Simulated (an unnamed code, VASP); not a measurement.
## Cross-check of Ta8C3N5 between VASP and the unnamed code

Aim: how closely do two programs agree when they are given the same cell, functional and k mesh? The cell is taken from a series of runs on this material, whose earlier steps may have relaxed, scaled, displaced or heated it; both programs get it as it stands.

Method: plane waves, with VASP 6.6.1 beside it; PBEsol, in the unnamed code.

### Step 1. Set-up

It takes space group R-3m (No. 166, trigonal). The conventional cell has a = 6.254 Å, b = 6.254 Å, c = 15.320 Å, α = 90.00°, β = 90.00°, γ = 120.00°. Nearest to Ta lie 2 C at 2.21 Å and 4 N at 2.21 Å. Ta has 3 C at 2.21 Å and 3 N at 2.21 Å nearest. Nearest to N lie 6 Ta at 2.21 Å. Nearest to C lie 6 Ta at 2.21 Å. Farther neighbours and most contacts between anions are not listed.

Structure file:

```cif
data_structure
_symmetry_space_group_name_H-M 'R-3m:H'
_symmetry_Int_Tables_number 166
_cell_length_a 6.2544
_cell_length_b 6.2544
_cell_length_c 15.3200
_cell_angle_alpha 90.000
_cell_angle_beta 90.000
_cell_angle_gamma 120.000
_cell_volume 518.98
loop_
_atom_site_label
_atom_site_type_symbol
_atom_site_symmetry_multiplicity
_atom_site_Wyckoff_symbol
_atom_site_fract_x
_atom_site_fract_y
_atom_site_fract_z
_atom_site_occupancy
Ta1 Ta 18 h 0.66667 0.83333 0.08333 1
Ta2 Ta 6 c 0.66667 0.33333 0.08333 1
N1 N 9 d 0.66667 0.83333 0.83333 1
N2 N 3 b 0.66667 0.33333 0.83333 1
N3 N 3 a 0.00000 0.00000 0.00000 1
C1 C 9 e 0.50000 0.50000 0.00000 1
```

### Step 2. VASP: relaxation of cell and atoms, PBEsol, pair 1

The relaxed volume is the usual yardstick between codes: in a stiff, nearly cubic crystal its relative difference is about their pressure difference at one cell divided by the bulk modulus.

Lines of VASP's logs that name or quote its potential files are left out.

The input, INCAR:

```
SYSTEM = Ta8C3N5
PREC = Accurate
ENCUT = 600
EDIFF = 1E-07
NELM = 120
ISMEAR = -1
SIGMA = 0.05
LREAL = .FALSE.
ALGO = Normal
GGA = PS
NBANDS = 78
LASPH = .TRUE.
LORBIT = 11
LWAVE = .FALSE.
LCHARG = .FALSE.
ISIF = 3
IBRION = 2
NSW = 80
EDIFFG = -0.005
GGA_COMPAT = .FALSE.
NELMIN = 4
KPAR = 4
```

The input, POSCAR:

```
Ta8C3N5
1.0
    0.0000000000      4.4225000000      4.4225000000
    4.4225000000      0.0000000000      4.4225000000
    4.4225000000      4.4225000000      0.0000000000
Ta N C
8 5 3
Direct
    0.0000000000      1.0000000000      1.0000000000
    0.0000000000      1.0000000000      0.5000000000
    0.0000000000      0.5000000000      1.0000000000
    0.0000000000      0.5000000000      0.5000000000
    0.5000000000      1.0000000000      1.0000000000
    0.5000000000      1.0000000000      0.5000000000
    0.5000000000      0.5000000000      1.0000000000
    0.5000000000      0.5000000000      0.5000000000
    0.2500000000      0.2500000000      0.2500000000
    0.2500000000      0.2500000000      0.7500000000
    0.2500000000      0.7500000000      0.2500000000
    0.2500000000      0.7500000000      0.7500000000
    0.7500000000      0.2500000000      0.2500000000
    0.7500000000      0.2500000000      0.7500000000
    0.7500000000      0.7500000000      0.2500000000
    0.7500000000      0.7500000000      0.7500000000
```

The input, KPOINTS:

```
Automatic mesh
0
Gamma
7 7 7
0 0 0
```

Potentials, in the order of the species: Ta_pv, N and C (PBE family, release 64).

Started as:

```console
> mpirun -np 4 vasp_std
```

Numbers of over 12 decimals in the logs are rounded to 6 here.

Log:

```text
[banner, memory and clock lines left out]
running    4 mpi-ranks, on    1 nodes
 distrk:  each k-point on    1 cores,    4 groups
 distr:  one band on    1 cores,    1 groups

 POSCAR found type information on POSCAR TaN C
 POSCAR found :  3 types and      16 ions
|                                                                             |
|               ----> ADVICE to this user running VASP <----                  |
|                                                                             |
|     You enforced a specific xc type in the INCAR file but a different       |
|     [... a line on the potential file left out ...]
|     I HOPE YOU KNOW WHAT YOU ARE DOING!                                     |
|                                                                             |

 LDA part: xc-table for (Slater+PW92), standard interpolation
 POSCAR, INCAR and KPOINTS ok, starting setup
 FFT: planning ... GRIDC
 FFT: planning ... GRID_SOFT
 FFT: planning ... GRID
 WAVECAR not read
 entering main loop
       N       E                     dE             d eps       ncg     rms          rms(c)
DAV:   1     0.136687788557E+04    0.13669E+04   -0.72530E+04  6864   0.188E+03
DAV:   2    -0.858126403619E+02   -0.14527E+04   -0.14016E+04  7338   0.549E+02
DAV:   3    -0.207530268860E+03   -0.12172E+03   -0.11840E+03  8224   0.145E+02
DAV:   4    -0.211610482097E+03   -0.40802E+01   -0.39959E+01  8392   0.241E+01
DAV:   5    -0.211725648858E+03   -0.11517E+00   -0.11431E+00  8544   0.338E+00    0.690E+01
DAV:   6    -0.187678977676E+03    0.24047E+02   -0.12918E+02  8396   0.383E+01    0.298E+01
DAV:   7    -0.187174918648E+03    0.50406E+00   -0.54476E+00  8368   0.851E+00    0.151E+01
DAV:   8    -0.186986578129E+03    0.18834E+00   -0.67366E-01  8074   0.356E+00    0.110E+00
DAV:   9    -0.186968962444E+03    0.17616E-01   -0.88689E-02  8672   0.124E+00    0.417E-01
DAV:  10    -0.186968484234E+03    0.47821E-03   -0.99914E-03  8744   0.439E-01    0.215E-01
DAV:  11    -0.186968231186E+03    0.25305E-03   -0.12844E-03  8672   0.195E-01    0.708E-02
DAV:  12    -0.186968250581E+03   -0.19395E-04   -0.16176E-04  8856   0.563E-02    0.260E-02
DAV:  13    -0.186968248486E+03    0.20947E-05   -0.50883E-05  8768   0.267E-02    0.128E-02
DAV:  14    -0.186968245476E+03    0.30095E-05   -0.11624E-05  8672   0.124E-02    0.528E-03
DAV:  15    -0.186968245251E+03    0.22523E-06   -0.13565E-06  7304   0.405E-03    0.239E-03
DAV:  16    -0.186968244992E+03    0.25930E-06   -0.43219E-07  6856   0.239E-03    0.590E-04
DAV:  17    -0.186968244974E+03    0.18248E-07   -0.56913E-08  4960   0.971E-04
   1 F= -.18696824E+03 E0= -.18694688E+03  d E =-.186968E+03
[... from here on, the cycles between the ionic steps are left out ...]
   2 F= -.18704042E+03 E0= -.18702166E+03  d E =-.721717E-01
   5 F= -.18731370E+03 E0= -.18729621E+03  d E =-.193749E+00
   6 F= -.18730438E+03 E0= -.18728631E+03  d E =0.931592E-02
   7 F= -.18732958E+03 E0= -.18731184E+03  d E =-.158808E-01
   8 F= -.18733081E+03 E0= -.18731321E+03  d E =-.123341E-02
   9 F= -.18733147E+03 E0= -.18731408E+03  d E =-.189903E-02
  10 F= -.18733163E+03 E0= -.18731422E+03  d E =-.158165E-03
  11 F= -.18733170E+03 E0= -.18731427E+03  d E =-.228503E-03
  12 F= -.18733170E+03 E0= -.18731427E+03  d E =-.228839E-03
 curvature:  -0.95 expect dE=-0.133E-04 dE for cont linesearch -0.259E-08
 trial: gam= 0.03947 g(F)=  0.868E-05 g(S)=  0.537E-05 ort =-0.898E-06 (trialstep = 0.952E+00)
 search vector abs. value=  0.144E-04
 bond charge predicted
       N       E                     dE             d eps       ncg     rms          rms(c)
DAV:   1    -0.187331711704E+03   -0.79692E-05   -0.23095E-03  6948   0.236E-01    0.481E-02
DAV:   2    -0.187331710885E+03    0.81841E-06   -0.20695E-04  7216   0.610E-02    0.201E-02
DAV:   3    -0.187331706207E+03    0.46784E-05   -0.17032E-05  8426   0.192E-02    0.358E-03
DAV:   4    -0.187331706495E+03   -0.28756E-06   -0.17758E-06  8302   0.589E-03    0.279E-03
DAV:   5    -0.187331706685E+03   -0.18983E-06   -0.18682E-07  5816   0.191E-03    0.169E-03
DAV:   6    -0.187331706990E+03   -0.30581E-06   -0.80294E-08  4422   0.125E-03    0.619E-04
DAV:   7    -0.187331707102E+03   -0.11176E-06   -0.15472E-08  4224   0.622E-04    0.284E-04
DAV:   8    -0.187331707086E+03    0.16405E-07   -0.83636E-09  4158   0.382E-04
  13 F= -.18733171E+03 E0= -.18731427E+03  d E =-.340310E-05
 trial-energy change:   -0.000003  1 .order   -0.000004   -0.000013    0.000006
 step:   0.6659(harm=  0.6659)  dis= 0.00016  next Energy=  -187.331708 (dE=-0.466E-05)
 reached required accuracy - stopping structural energy minimisation
```

From OUTCAR (step 2):

```text
ion  position               nearest neighbor table
   1  0.000  0.000  0.000-  10 2.21  11 2.21  12 2.21  13 2.21  14 2.21  15 2.21   2 3.13   3 3.13
                             5 3.13   2 3.13   4 3.13   6 3.13   3 3.13   4 3.13   7 3.13   5 3.13
   2  0.000  0.000  0.500-   9 2.21  11 2.21  12 2.21  13 2.21  14 2.21  16 2.21   1 3.13   4 3.13
                             6 3.13   1 3.13   3 3.13   5 3.13   3 3.13   4 3.13   8 3.13   5 3.13
   3  0.000  0.500  0.000-   9 2.21  10 2.21  12 2.21  13 2.21  15 2.21  16 2.21   1 3.13   4 3.13
                             7 3.13   2 3.13   4 3.13   8 3.13   1 3.13   2 3.13   5 3.13   5 3.13
   4  0.000  0.500  0.500-   9 2.21  10 2.21  11 2.21  14 2.21  15 2.21  16 2.21   2 3.13   3 3.13
                             8 3.13   1 3.13   3 3.13   7 3.13   1 3.13   2 3.13   6 3.13   6 3.13
   5  0.500  0.000  0.000-   9 2.21  10 2.21  11 2.21  14 2.21  15 2.21  16 2.21   1 3.13   6 3.13
                             7 3.13   2 3.13   6 3.13   8 3.13   3 3.13   7 3.13   8 3.13   1 3.13
   6  0.500  0.000  0.500-   9 2.21  10 2.21  12 2.21  13 2.21  15 2.21  16 2.21   2 3.13   5 3.13
                             8 3.13   1 3.13   5 3.13   7 3.13   4 3.13   7 3.13   8 3.13   1 3.13
   7  0.500  0.500  0.000-   9 2.21  11 2.21  12 2.21  13 2.21  14 2.21  16 2.21   3 3.13   5 3.13
                             8 3.13   4 3.13   6 3.13   8 3.13   1 3.13   5 3.13   6 3.13   1 3.13
   8  0.500  0.500  0.500-  10 2.21  11 2.21  12 2.21  13 2.21  14 2.21  15 2.21   4 3.13   6 3.13
                             7 3.13   3 3.13   5 3.13   7 3.13   2 3.13   5 3.13   6 3.13   2 3.13
   9  0.250  0.250  0.250-   2 2.21   3 2.21   4 2.21   5 2.21   6 2.21   7 2.21
  10  0.250  0.250  0.750-   1 2.21   3 2.21   4 2.21   5 2.21   6 2.21   8 2.21
  11  0.250  0.750  0.250-   1 2.21   2 2.21   4 2.21   5 2.21   7 2.21   8 2.21
  12  0.250  0.750  0.750-   1 2.21   2 2.21   3 2.21   6 2.21   7 2.21   8 2.21
  13  0.750  0.250  0.250-   1 2.21   2 2.21   3 2.21   6 2.21   7 2.21   8 2.21
  14  0.750  0.250  0.750-   1 2.21   2 2.21   4 2.21   5 2.21   7 2.21   8 2.21
  15  0.750  0.750  0.250-   1 2.21   3 2.21   4 2.21   5 2.21   6 2.21   8 2.21
  16  0.750  0.750  0.750-   2 2.21   3 2.21   4 2.21   5 2.21   6 2.21   7 2.21

  LATTYP: Found a face centered cubic cell.
 ALAT       =     8.8450000000

 Subroutine GETGRP returns: Found 12 space group operations
 (whereof  2 operations were pure point group operations)

The static configuration has the point symmetry C_1h.
 The point group associated with its full space group is D_3d.

 Found     44 irreducible k-points:

   k-points           NKPTS =     44   k-points in BZ     NKDIM =     44   number of bands    NBANDS=     78

   dimension x,y,z NGX =    50 NGY =   50 NGZ =   50
   dimension x,y,z NGXF=   100 NGYF=  100 NGZF=  100

   ENCUT  =  600.0 eV  44.10 Ry    6.64 a.u.  12.49 12.49 12.49*2*pi/ulx,y,z

   NELECT =     125.0000    total number of electrons

 k-points in reciprocal lattice and weights: Automatic mesh
   0.00000000  0.00000000  0.00000000       0.003
   0.14285714  0.00000000  0.00000000       0.006
   0.00000000  0.14285714  0.00000000       0.017
   0.28571429  0.00000000  0.00000000       0.006
   0.00000000  0.28571429  0.00000000       0.017
   0.42857143  0.00000000  0.00000000       0.006
   0.00000000  0.42857143  0.00000000       0.017
   0.14285714  0.14285714  0.00000000       0.017
   0.28571429  0.14285714  0.00000000       0.017
[...]
-0.28571429  0.42857143  0.14285714       0.035
   0.14285714 -0.28571429  0.42857143       0.035

 average (electrostatic) potential at core
       1 -34.7235       2 -34.7235       3 -34.7235       4 -34.5768       5 -34.5768
       6 -34.7235       7 -34.7235       8 -34.7235       9 -61.1641      10 -61.1641
      11 -61.1641      12 -61.6001      13 -61.6124      14 -46.5653      15 -46.5653
      16 -46.5653

 E-fermi :   8.9854

 k-point     1 :       0.0000    0.0000    0.0000
  band No.  band energies     occupation
    ...
     58       6.4754      2.00000
     59       6.4754      2.00000
     60       7.1267      2.00000
     61       7.1267      2.00000
     62       7.1838      2.00000
     63       9.2813      0.00537
     64       9.2813      0.00537
     65      11.1423      0.00000
     66      11.1606      0.00000
     67      11.1606      0.00000
    ...

 k-point     2 :       0.1429    0.0000    0.0000
  band No.  band energies     occupation
    ...
     58       5.9252      2.00000
     59       5.9252      2.00000
     60       7.3558      2.00000
     61       7.3558      2.00000
     62       7.6097      2.00000
     63       9.8515      0.00000
     64       9.8515      0.00000
     65      10.4511      0.00000
     66      10.6785      0.00000
     67      10.6785      0.00000
    ...

 k-point     3 :       0.0000    0.1429    0.0000
  band No.  band energies     occupation
    ...
     58       5.8825      2.00000
     59       5.9443      2.00000
     60       7.3723      2.00000
     61       7.3910      2.00000
     62       7.5868      2.00000
     63       9.8049      0.00000
     64       9.8397      0.00000
     65      10.4527      0.00000
     66      10.5696      0.00000
     67      10.6012      0.00000
    ...

  Total        0.0418684      0.0418684      0.0418684     -0.0006598      0.0006598     -0.0006598
  in kB        0.3904887      0.3904887      0.3904887     -0.0061537      0.0061537     -0.0061537
  external PRESSURE =       0.3904887 kB  Pullay stress =       0.0000000 kB

  energy-cutoff  :      600.00
  volume of cell :      171.79
      direct lattice vectors                 reciprocal lattice vectors
    -0.008735813  4.416547608  4.416547608    -0.113098746  0.113098746  0.113098746
     4.407811794  0.000000000  4.407811794     0.113322895 -0.113322895  0.113547045
     4.407811794  4.407811794  0.000000000     0.113322895  0.113547045 -0.113322895

 POSITION                                       TOTAL-FORCE (eV/Angst)
 -----------------------------------------------------------------------------------
     -0.00828      4.35920      4.35920        -0.000349      0.001144      0.001144
      2.25252      6.62000      4.35920        -0.001144      0.000349      0.001144
      2.25252      4.35920      6.62000        -0.001144      0.001144      0.000349
      4.44324      6.57629      6.57629        -0.001227      0.001227      0.001227
      8.76710      6.66025      6.66025         0.001227     -0.001227     -0.001227
      6.55000      4.46953      6.61654         0.001144     -0.001144     -0.000349
      6.55000      6.61654      4.46953         0.001144     -0.000349     -0.001144
      4.40299      4.46953      4.46953         0.000349     -0.001144     -0.001144
      2.20172      2.20609      2.20609         0.000000     -0.000000     -0.000000
      4.40563      4.41000      2.20609        -0.000000      0.000000     -0.000000
      4.40563      2.20609      4.41000        -0.000000     -0.000000     -0.000000
      6.60953      4.41000      4.41000        -0.000000     -0.000000     -0.000000
      2.19735      4.41436      4.41436         0.000000      0.000000     -0.000000
      4.40126      6.61827      4.41436        -0.000000      0.000000     -0.000000
      4.40126      4.41436      6.61827        -0.000000      0.000000     -0.000000
      6.60517      6.61827      6.61827        -0.000000      0.000000     -0.000000
 -----------------------------------------------------------------------------------
    total drift:                               -0.000000     -0.000000      0.000000

  FREE ENERGIE OF THE ION-ELECTRON SYSTEM (eV)
  ---------------------------------------------------
  free  energy   TOTEN  =      -187.3317070857 eV

  energy  without entropy=     -187.2968316189  energy(sigma->0) =     -187.31426935

 reached required accuracy - stopping structural energy minimisation

 total charge
# of ion       s       p       d       tot
------------------------------------------
    1        0.291   6.246   2.454   8.991
    2        0.291   6.246   2.454   8.991
    3        0.291   6.246   2.454   8.991
    4        0.298   6.258   2.458   9.014
    5        0.298   6.258   2.458   9.014
    6        0.291   6.246   2.454   8.991
    7        0.291   6.246   2.454   8.991
    8        0.291   6.246   2.454   8.991
    9        1.217   2.483   0.000   3.699
   10        1.217   2.483   0.000   3.699
   11        1.217   2.483   0.000   3.699
   12        1.219   2.514   0.000   3.732
   13        1.218   2.515   0.000   3.733
   14        0.867   1.634   0.000   2.501
   15        0.867   1.634   0.000   2.501
   16        0.867   1.634   0.000   2.501
--------------------------------------------------
tot         11.032  67.371  19.641  98.044

[... 3 further parts left out ...]
```

This run has no spin polarisation. Its electron count is odd, so without a moment it is a metal by construction. The run keeps the 12 symmetry operations of its start, so it cannot find a distortion of lower symmetry.

(Part 1 of 3 ends here.)

[Lines on the potential files, build, host, timing and source positions are cut from VASP's logs without a mark.]

[Logs are printed without paths, hosts, clocks, repeated set-up lines and the standing remarks that a program may print on its own settings, such as how far it seeks lower states.]

[Hosts, paths, dates, database ids (printed as entryN), source tags and the programs' standing remarks are cut or masked in the printed files.]

[VASP runs that did not converge can be left out without a line of their own.]
